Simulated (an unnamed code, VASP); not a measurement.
# Al2SnSe3S2 (1T-SnS2 under alpha-Al2Se3 ferroelectric layer, AC): VASP beside the unnamed code, part 2 of 2

One calculation is typed for both programs; each brings its own data sets. How far apart do they land? Of the first pair: The structure shown is the start of the unnamed-code relaxation below; VASP solves that cell, so the two are compared at the walk's first step.

VASP 6.6.1 and the unnamed code.

So far: The starting structure; the unnamed code: relaxation, PBE with D3(BJ).

### 3. VASP: single point, PBE with D3(BJ), start cell, pair 1

Level of this step: PBE with D3(BJ); plane waves and PAW (S, Sn_d, Se, Al) (VASP).

The same cell, functional, mesh and smearing now go to VASP, with its own data sets.

Lines of VASP's logs that name or quote its potential files are left out.

Contents of INCAR:

```
SYSTEM = Al2SnSe3S2
PREC = Accurate
ENCUT = 400
EDIFF = 1E-06
NELM = 120
ISMEAR = -1
SIGMA = 0.05
LREAL = .FALSE.
ALGO = Normal
GGA = PE
IVDW = 12
NBANDS = 33
LORBIT = 11
LWAVE = .FALSE.
LCHARG = .FALSE.
ISIF = 2
LDIPOL = .TRUE.
IDIPOL = 3
DIPOL = 0.5 0.5 0.495
LVHAR = .TRUE.
LASPH = .TRUE.
GGA_COMPAT = .FALSE.
NELMDL = -8
KPAR = 2
```

Contents of POSCAR:

```
Al2SnSe3S2
1.0
    3.7450000000      0.0000000000      0.0000000000
   -1.8725000000      3.2432650000      0.0000000000
    0.0000000000      0.0000000000     53.9772850000
S Sn Se Al
2 1 3 2
Direct
    0.6666666153      0.3333332306      0.3936841210
    0.3333333847      0.6666667694      0.4273124704
    0.0000000000      0.0000000000      0.4104982865
    0.6666666153      0.3333332306      0.4838177207
    0.0000000000      0.0000000000      0.5519943065
    0.6666666153      0.3333332306      0.6063158790
    0.0000000000      0.0000000000      0.5073458956
    0.3333333847      0.6666667694      0.5831579895
```

Contents of KPOINTS:

```
Automatic mesh
0
Gamma
12 12 1
0 0 0
```

The projector-augmented-wave data sets are S, Sn_d, Se and Al (PBE family, release 64).

Run with:

```sh
$ mpirun -np 2 vasp_std
```

Numbers of over 12 decimals in the logs are rounded to 6 here.

Output:

```text
[banner, memory and clock lines left out]
running    2 mpi-ranks, on    1 nodes
 distrk:  each k-point on    1 cores,    2 groups
 distr:  one band on    1 cores,    1 groups

 POSCAR found type information on POSCAR S SnSeAl
 POSCAR found :  4 types and       8 ions
 LDA part: xc-table for (Slater+PW92), standard interpolation
|                                                                             |
|           W    W    AA    RRRRR   N    N  II  N    N   GGGG   !!!           |
|           W    W   A  A   R    R  NN   N  II  NN   N  G    G  !!!           |
|           W    W  A    A  R    R  N N  N  II  N N  N  G       !!!           |
|           W WW W  AAAAAA  RRRRR   N  N N  II  N  N N  G  GGG   !            |
|           WW  WW  A    A  R   R   N   NN  II  N   NN  G    G                |
|           W    W  A    A  R    R  N    N  II  N    N   GGGG   !!!           |
|                                                                             |
|     One of the lattice vectors is very long (>50 A), but AMIN is rather     |
|     large. This can spoil convergence since charge sloshing might occur     |
|     along the long lattice vector. If problems with convergence are         |
|     observed, try to decrease AMIN to a smaller value (e.g. 0.01).          |
|     Note: This warning only applies if the self-consistency cycle is        |
|     used.                                                                   |
|                                                                             |

 POSCAR, INCAR and KPOINTS ok, starting setup
 FFT: planning ... GRIDC
 FFT: planning ... GRID_SOFT
 FFT: planning ... GRID
 WAVECAR not read
 entering main loop
       N       E                     dE             d eps       ncg     rms          rms(c)
DAV:   1     0.367241063401E+03    0.36724E+03   -0.16279E+04  1446   0.929E+02
DAV:   2     0.217223169978E+02   -0.34552E+03   -0.33549E+03  1764   0.216E+02
DAV:   3    -0.311186947442E+02   -0.52841E+02   -0.52409E+02  1508   0.989E+01
DAV:   4    -0.333056155791E+02   -0.21869E+01   -0.21748E+01  1690   0.242E+01
DAV:   5    -0.333768381683E+02   -0.71223E-01   -0.71178E-01  1835   0.379E+00
DAV:   6    -0.333784142826E+02   -0.15761E-02   -0.15758E-02  1868   0.550E-01
DAV:   7    -0.333784569771E+02   -0.42694E-04   -0.42692E-04  1908   0.874E-02
DAV:   8    -0.333784574983E+02   -0.52125E-06   -0.52097E-06  1700   0.103E-02    0.153E+01
DAV:   9    -0.320822456808E+02    0.12962E+01   -0.18966E+00  1953   0.126E+01    0.104E+01
DAV:  10    -0.320323290283E+02    0.49917E-01   -0.24261E+00  1859   0.786E+00    0.180E+00
DAV:  11    -0.319448360504E+02    0.87493E-01   -0.47554E-01  1905   0.504E+00    0.847E-01
DAV:  12    -0.319432797538E+02    0.15563E-02   -0.49340E-02  1596   0.143E+00    0.360E-01
DAV:  13    -0.319440047543E+02   -0.72500E-03   -0.72514E-03  1632   0.456E-01    0.251E-01
DAV:  14    -0.319438015506E+02    0.20320E-03   -0.16150E-03  1588   0.324E-01    0.106E-01
[...]
DAV:  22    -0.319443634422E+02   -0.53312E-04   -0.15613E-06  1184   0.466E-03    0.193E-03
DAV:  23    -0.319443918559E+02   -0.28414E-04   -0.74668E-07  1121   0.264E-03    0.839E-04
DAV:  24    -0.319444027552E+02   -0.10899E-04   -0.89760E-08  1012   0.143E-03    0.697E-04
DAV:  25    -0.319444156510E+02   -0.12896E-04   -0.13090E-07   977   0.130E-03    0.349E-04
DAV:  26    -0.319444206286E+02   -0.49775E-05   -0.85123E-08   991   0.106E-03    0.361E-04
DAV:  27    -0.319444225459E+02   -0.19173E-05   -0.25273E-08   898   0.628E-04    0.134E-04
DAV:  28    -0.319444235831E+02   -0.10372E-05   -0.14259E-08   875   0.423E-04    0.129E-04
DAV:  29    -0.319444241577E+02   -0.57460E-06   -0.66034E-09   826   0.264E-04
   1 F= -.34269020E+02 E0= -.34268185E+02  d E =-.166899E-02
```

Hardware: 2 MPI ranks of Intel Xeon Platinum 8375C at 2.90GHz (Ice Lake), shared host.

OUTCAR, selected parts (step 3):

```text
ion  position               nearest neighbor table
   1  0.667  0.333  0.394-   3 2.34   3 2.34   3 2.34
   2  0.333  0.667  0.427-   3 2.34   3 2.34   3 2.34
   3  0.000  0.000  0.410-   1 2.34   1 2.34   2 2.34   2 2.34   1 2.34   2 2.34
   4  0.667  0.333  0.484-   7 2.51   7 2.51   7 2.51
   5  0.000  0.000  0.552-   7 2.41   8 2.74   8 2.74   8 2.74
   6  0.667  0.333  0.606-   8 2.50   8 2.50   8 2.50
   7  0.000  0.000  0.507-   5 2.41   4 2.51   4 2.51   4 2.51
   8  0.333  0.667  0.583-   6 2.50   6 2.50   6 2.50   5 2.74   5 2.74   5 2.74

  LATTYP: Found a hexagonal cell.
 ALAT       =     3.7450000000
 C/A-ratio  =    14.4131602136

 Subroutine GETGRP returns: Found  6 space group operations
 (whereof  6 operations were pure point group operations)

The static configuration has the point symmetry C_3v.

 Found     19 irreducible k-points:

   k-points           NKPTS =     19   k-points in BZ     NKDIM =     19   number of bands    NBANDS=     33

   dimension x,y,z NGX =    24 NGY =   24 NGZ =  360
   dimension x,y,z NGXF=    48 NGYF=   48 NGZF=  720

   ENCUT  =  400.0 eV  29.40 Ry    5.42 a.u.   6.11  6.11 88.02*2*pi/ulx,y,z

   NELECT =      50.0000    total number of electrons

 k-points in reciprocal lattice and weights: Automatic mesh
   0.00000000  0.00000000  0.00000000       0.007
   0.08333333  0.00000000  0.00000000       0.042
   0.16666667 -0.00000000  0.00000000       0.042
   0.25000000  0.00000000  0.00000000       0.042
   0.33333333 -0.00000000  0.00000000       0.042
   0.41666667  0.00000000  0.00000000       0.042
   0.50000000  0.00000000  0.00000000       0.021
   0.08333333  0.08333333  0.00000000       0.042
   0.16666667  0.08333333  0.00000000       0.083
[...]
0.33333333  0.25000000  0.00000000       0.083
   0.33333333  0.33333333  0.00000000       0.014

 dipolmoment           0.000000      0.000000      0.093181 electrons x Angstroem

 average (electrostatic) potential at core
       1 -94.6558       2 -94.6681       3-110.6477       4 -61.1246       5 -60.0917
       6 -59.7188       7 -83.8723       8 -83.0336

 E-fermi :  -2.4184

 k-point     1 :       0.0000    0.0000    0.0000
  band No.  band energies     occupation
    ...
     22      -2.9541      1.99996
     23      -2.9541      1.99996
     24      -2.6322      1.97257
     25      -2.6322      1.97257
     26      -2.3914      0.73559
     27      -0.7462      0.00000
     28      -0.1710      0.00000
     29       0.3641      0.00000
     30       0.7492      0.00000
     31       0.7492      0.00000
    ...

 k-point     2 :       0.0833    0.0000    0.0000
  band No.  band energies     occupation
    ...
     21      -3.9308      2.00000
     22      -3.5023      2.00000
     23      -3.1608      2.00000
     24      -2.9448      1.99995
     25      -2.5828      1.92800
     26      -1.9293      0.00011
     27      -0.4512      0.00000
     28      -0.1554      0.00000
     29       0.7009      0.00000
     30       0.7493      0.00000
    ...

 k-point     3 :       0.1667   -0.0000    0.0000
  band No.  band energies     occupation
    ...
     21      -4.2212      2.00000
     22      -3.8549      2.00000
     23      -3.5331      2.00000
     24      -3.5330      2.00000
     25      -2.6174      1.96325
     26      -1.3077      0.00000
     27      -0.1639      0.00000
     28      -0.0076      0.00000
     29       0.7205      0.00000
     30       1.0951      0.00000
    ...

 Edisp (eV)   -2.32460

  Total      14.56352    14.56352     4.47336     0.00000     0.00000    -0.00000
  in kB      35.59030    35.59030    10.93200     0.00000     0.00000    -0.00000
  external pressure =       27.37 kB  Pullay stress =        0.00 kB

  energy-cutoff  :      400.00
  volume of cell :      655.61
      direct lattice vectors                 reciprocal lattice vectors
     3.745000000  0.000000000  0.000000000     0.267022697  0.154165632  0.000000000
    -1.872500000  3.243265000  0.000000000     0.000000000  0.308331265  0.000000000
     0.000000000  0.000000000 53.977285000     0.000000000  0.000000000  0.018526312

 POSITION                                       TOTAL-FORCE (eV/Angst)
 -----------------------------------------------------------------------------------
      1.87250      1.08109     21.25000         0.000000      0.000000     -5.467149
     -0.00000      2.16218     23.06517         0.000000      0.000000      5.437996
      0.00000      0.00000     22.15758         0.000000      0.000000      0.029813
      1.87250      1.08109     26.11517         0.000000      0.000000      1.050758
      0.00000      0.00000     29.79515         0.000000      0.000000     -0.233493
      1.87250      1.08109     32.72729        -0.000000      0.000000     -0.332520
      0.00000      0.00000     27.38515         0.000000      0.000000     -0.072975
     -0.00000      2.16218     31.47728         0.000000     -0.000000     -0.412430
 -----------------------------------------------------------------------------------
    total drift:                               -0.000000      0.000275     -0.000814

  FREE ENERGIE OF THE ION-ELECTRON SYSTEM (eV)
  ---------------------------------------------------
  free  energy   TOTEN  =       -34.2690195517 eV

  energy  without entropy=      -34.2673505624  energy(sigma->0) =      -34.26818506

 vacuum level on the upper side and lower side of the slab         3.531         2.143

 total charge
# of ion       s       p       d       tot
------------------------------------------
    1        1.361   2.513   0.000   3.873
    2        1.362   2.512   0.000   3.874
    3        1.024   1.358  10.345  12.727
    4        1.465   2.379   0.028   3.872
    5        1.453   2.398   0.025   3.876
    6        1.462   2.395   0.027   3.884
    7        0.391   0.323   0.000   0.714
    8        0.361   0.308   0.000   0.669
--------------------------------------------------
tot          8.878  14.186  10.425  33.489

[... 3 further parts left out ...]
```

The gap is read on the k-mesh alone, so it is an upper bound where the band edges lie off the mesh.

### 4. Differences

Known differences besides the potentials themselves: the unnamed code cuts the interaction across the vacuum, VASP repeats the sheet with a dipole correction (LDIPOL); the data sets hold 80 valence electrons in the unnamed code (on its default PAW (the set named soft_2) files) and 50 in VASP; the cutoff is 420 eV in the unnamed code and 400 eV in VASP. Total energies have different zeros and are not compared.

Forces (eV/Å; atoms numbered as in POSCAR):

| atom | unnamed code x, y, z | VASP x, y, z |
| --- | --- | --- |
| S1 | 0.000, 0.000, -5.484 | 0.000, 0.000, -5.467 |
| S2 | 0.000, 0.000, 5.455 | 0.000, 0.000, 5.438 |
| Sn3 | 0.000, 0.000, 0.030 | 0.000, 0.000, 0.030 |
| Se4 | 0.000, 0.000, 1.059 | 0.000, 0.000, 1.051 |
| Se5 | 0.000, 0.000, -0.236 | 0.000, 0.000, -0.233 |
| Se6 | 0.000, 0.000, -0.342 | 0.000, 0.000, -0.333 |
| Al7 | 0.000, 0.000, -0.074 | 0.000, 0.000, -0.073 |
| Al8 | 0.000, 0.000, -0.409 | 0.000, 0.000, -0.412 |

The forces differ by 5.5 meV/Å r.m.s., which is 0.3 % of the r.m.s. force of 1.593 eV/Å (both taken over all components). Where the cell holds vacuum, a pressure given here is an average over it and none of the material.

### 5. The unnamed code: relaxation, PBE with D3(BJ)

This run makes the geometry at which the two programs are then compared.

The structure compared here is the end of the unnamed-code relaxation.

This is the run of step 2 again, met here at its other cell.

### 6. VASP: single point, PBE with D3(BJ), relaxed cell, pair 2

The same cell, functional, mesh and smearing now go to VASP, with its own data sets.

INCAR, as its differences from that of step 3:

```diff
@@ -18,3 +18,3 @@
 IDIPOL = 3
-DIPOL = 0.5 0.5 0.495
+DIPOL = 0.5 0.5 0.496
 LVHAR = .TRUE.
```

Contents of POSCAR:

```
Al2SnSe3S2
1.0
    3.7099396540      0.0000000000      0.0000000000
   -1.8549698270      3.2129019869      0.0000000000
    0.0000000000      0.0000000000     53.9772853033
S Sn Se Al
2 1 3 2
Direct
    0.6666666667      0.3333333333      0.3794074760
    0.3333333333      0.6666666667      0.4338407536
    0.0000000000      0.0000000000      0.4065498013
    0.6666666667      0.3333333333      0.4898709941
    0.0000000000      0.0000000000      0.5540405233
    0.6666666667      0.3333333333      0.6063088265
    0.0000000000      0.0000000000      0.5110698687
    0.3333333333      0.6666666667      0.5830384060
```

KPOINTS is that of step 3.

Run with:

```sh
$ mpirun -np 2 vasp_std
```

Output:

```text
[banner, memory and clock lines left out]
running    2 mpi-ranks, on    1 nodes
[...]
LDA part: xc-table for (Slater+PW92), standard interpolation
 [... a notice as in an earlier step ...]

 POSCAR, INCAR and KPOINTS ok, starting setup
[...]
entering main loop
       N       E                     dE             d eps       ncg     rms          rms(c)
DAV:   1     0.358796596443E+03    0.35880E+03   -0.16309E+04  1438   0.933E+02
DAV:   2     0.166768904249E+02   -0.34212E+03   -0.33006E+03  1769   0.215E+02
DAV:   3    -0.341007663450E+02   -0.50778E+02   -0.50406E+02  1450   0.953E+01
DAV:   4    -0.362686372562E+02   -0.21679E+01   -0.21564E+01  1657   0.246E+01
[...]
DAV:  32    -0.352339038840E+02   -0.16913E-05   -0.61149E-08   926   0.115E-03    0.536E-04
DAV:  33    -0.352339052810E+02   -0.13970E-05   -0.27612E-08   933   0.133E-03    0.507E-04
DAV:  34    -0.352339058151E+02   -0.53406E-06   -0.16151E-08   858   0.708E-04
   1 F= -.37533920E+02 E0= -.37530062E+02  d E =-.771650E-02
```

OUTCAR, selected parts (step 6):

```text
 Edisp (eV)   -2.30001

  Total      -0.05389    -0.05389    -0.00329    -0.00000     0.00000     0.00000
  in kB      -0.13420    -0.13420    -0.00819    -0.00000     0.00000     0.00000
  external pressure =       -0.09 kB  Pullay stress =        0.00 kB

 POSITION                                       TOTAL-FORCE (eV/Angst)
 -----------------------------------------------------------------------------------
      1.85497      1.07097     20.47939         0.000000     -0.000000      0.004233
     -0.00000      2.14193     23.41755        -0.000000     -0.000000     -0.004127
      0.00000      0.00000     21.94445        -0.000000     -0.000000     -0.001142
      1.85497      1.07097     26.44191        -0.000000      0.000000     -0.010188
      0.00000      0.00000     29.90560         0.000000      0.000000      0.004043
      1.85497      1.07097     32.72690         0.000000     -0.000000      0.010680
      0.00000      0.00000     27.58616         0.000000     -0.000000     -0.000759
     -0.00000      2.14193     31.47083         0.000000     -0.000000     -0.002740
 -----------------------------------------------------------------------------------
    total drift:                               -0.000001     -0.000000     -0.002277

  FREE ENERGIE OF THE ION-ELECTRON SYSTEM (eV)
  ---------------------------------------------------
  free  energy   TOTEN  =       -37.5339200457 eV

  energy  without entropy=      -37.5262035426  energy(sigma->0) =      -37.53006179

[... 1 part as in an earlier step ...]

[... 2 further parts left out ...]
[key lines of the parts left out:]
E-fermi :  -2.7849
```

The gap is under twice the smearing width, so the edge states are partly filled and the run can't tell a small gap from a semimetal.

### 7. Side by side

What differs besides the data sets and the points named for the pairs above, as far as they apply: the data sets hold 80 valence electrons in the unnamed code (on its default PAW (the set named soft_2) files) and 50 in VASP. Total energies have different zeros and are not compared.

The largest component of a force difference here is 10 meV/Å. Where the cell holds vacuum, a pressure given here is an average over it and none of the material.

### 8. Summary of results

| Item | Value |
| --- | --- |
| r.m.s. force difference (single point, PBE with D3(BJ), start cell, pair 1) | 0.35 % of the r.m.s. force |
| r.m.s. force difference (single point, PBE with D3(BJ), relaxed cell, pair 2) | 3.3 meV/Å |

The r.m.s. force difference is 3.3 meV/Å (single point, PBE with D3(BJ), relaxed cell, pair 2), within the 12 meV/Å picked in this series as the mark of a large difference. The data sets hold unlike numbers of valence electrons (80 in the unnamed code and 50 in VASP), so part of the differences may come from the potentials. Such differences can come from data sets, numerical settings and the points named under the comparisons, not from the functional's error against experiment.

[Lines on the potential files, build, host, timing and source positions are cut from VASP's logs without a mark.]

[Logs are printed without paths, hosts, clocks, repeated set-up lines and the standing remarks that a program may print on its own settings, such as how far it seeks lower states.]

[Hosts, paths, dates, database ids (printed as entryN), source tags and the programs' standing remarks are cut or masked in the printed files.]

[VASP runs that did not converge can be left out without a line of their own.]
